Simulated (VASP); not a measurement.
An input for Quantum ESPRESSO's pw.x (written as the equivalent of a VASP run, and not itself run):

```
&CONTROL
  calculation = 'vc-relax'
  pseudo_dir = './pseudo'
  outdir = './out'
  tprnfor = .true.
  tstress = .true.
  nstep = 60
  forc_conv_thr = 0.00078
/
&SYSTEM
  ibrav = 0
  nat = 4
  ntyp = 2
  ecutwfc = 84
  occupations = 'smearing'
  smearing = 'methfessel-paxton'
  degauss = 0.00735
  input_dft = 'pbesol'
/
&ELECTRONS
  conv_thr = 7.3e-08
  electron_maxstep = 100
/
&IONS
/
&CELL
/
ATOMIC_SPECIES
  In 114.818 In.upf
  N 14.007 N.upf
CELL_PARAMETERS angstrom
     1.7707735   -3.0670698    0.0000000
     1.7707735    3.0670698   -0.0000000
     0.0000000   -0.0000000    5.7127164
ATOMIC_POSITIONS crystal
  In   0.6666670  0.3333330  0.4998678
  In   0.3333330  0.6666670  0.9998678
  N    0.6666670  0.3333330  0.8791322
  N    0.3333330  0.6666670  0.3791322
K_POINTS automatic
  9 9 5 0 0 0
```

Problem. Translate this input to VASP (INCAR, KPOINTS, POSCAR, choice of POTCAR).

Solution. One answer among several that fit: 
File KPOINTS:
```
Regular mesh
0
gamma
9 9 5
0 0 0
```

POSCAR:
```
InN
1
    1.7707735057    -3.0670697513     0.0000000000
    1.7707735057     3.0670697513    -0.0000000000
    0.0000000000    -0.0000000000     5.7127163817
In N
2 2
Direct
  0.6666670000   0.3333330000   0.4998678299
  0.3333330000   0.6666670000   0.9998678299
  0.6666670000   0.3333330000   0.8791321701
  0.3333330000   0.6666670000   0.3791321701
```

INCAR:
```
SYSTEM = InN
PREC = Accurate
ENCUT = 520
EDIFF = 1E-6
NELM = 100
ALGO = Normal
LREAL = .FALSE.
LASPH = .TRUE.
ISMEAR = 1
SIGMA = 0.1
GGA = PS
LMAXMIX = 4
LWAVE = .FALSE.
LCHARG = .FALSE.
IBRION = 2
ISIF = 3
NSW = 60
EDIFFG = -0.02
```

POTCAR, in this order: In_d N (PBE.64 set). Program: vasp_std.

The two are equivalent in intent, not identical: the potentials are each code's own (VASP's PAW set, PseudoDojo norm-conserving files in pw.x), so ENCUT and ecutwfc are chosen apart and not converted; conv_thr bounds pw.x's estimated SCF error, while EDIFF bounds the energy change between steps; forc_conv_thr acts on force components and is met together with etot_conv_thr.

The compound is InN in the wurtzite structure. This run relaxes it. Symmetry was kept, so distortions that lower it aren't found. The start is the result of an earlier pass.
